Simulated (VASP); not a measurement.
Input of a VASP 6.6.1 run:

Contents of INCAR:

```
SYSTEM = TmN
PREC = Accurate
ENCUT = 520
EDIFF = 1E-6
ISMEAR = 0
SIGMA = 0.05
LREAL = .FALSE.
LASPH = .TRUE.
NELM = 100
ALGO = Normal
ISIF = 2
LWAVE = .FALSE.
LCHARG = .FALSE.
ISPIN = 2
MAGMOM = 2.16 0
LORBIT = 11
LMAXMIX = 6
GGA = PS
```

The input KPOINTS:

```
regular mesh
0
G
  7 7 7
  0 0 0
```

POSCAR

```
TmN
1.0
    0.0000000000      2.4044996600      2.4044996600
    2.4044996600      0.0000000000      2.4044996600
    2.4044996600      2.4044996600      0.0000000000
Tm N
1 1
Direct
    0.5000000000      0.5000000000      0.5000000000
    0.0000000000      0.0000000000      0.0000000000
```

Potentials or basis: VASP PAW PBE potentials, release 64 (Tm, N).

Launch:

```bash
$ cat potpaw_PBE.64/Tm/POTCAR potpaw_PBE.64/N/POTCAR > POTCAR
$ mpirun -np 1 vasp_std > vasp.out
```

Problem. What does it give for the net moment?

Solution. 1.88 μB per cell.

Problem. Estimate the band gap on the k mesh.

Solution. None (metal or under the smearing width).

Problem. Estimate the pressure.

Solution. -5.9 GPa.

Problem. Estimate the site moments.

Solution. Tm +1.70; N +0.12 μB.

Caveat: the magnetic or orbital state may not be the lowest; the PAW data sets were made with another functional, which shifts forces and pressure a little; spin-orbit coupling is left out, which moves the levels of the heavy elements; without U or exact exchange the f levels are misplaced, which can shift volumes. With open d or f shells a metallic result of PBEsol can be an artefact of self-interaction; +U or a hybrid may open a gap.

The PBEsol single point behind this (2 atoms in its input) took 1.8 min (wall time) on one MPI rank of AMD EPYC 7R13 (Zen 3). The host was shared with other jobs.
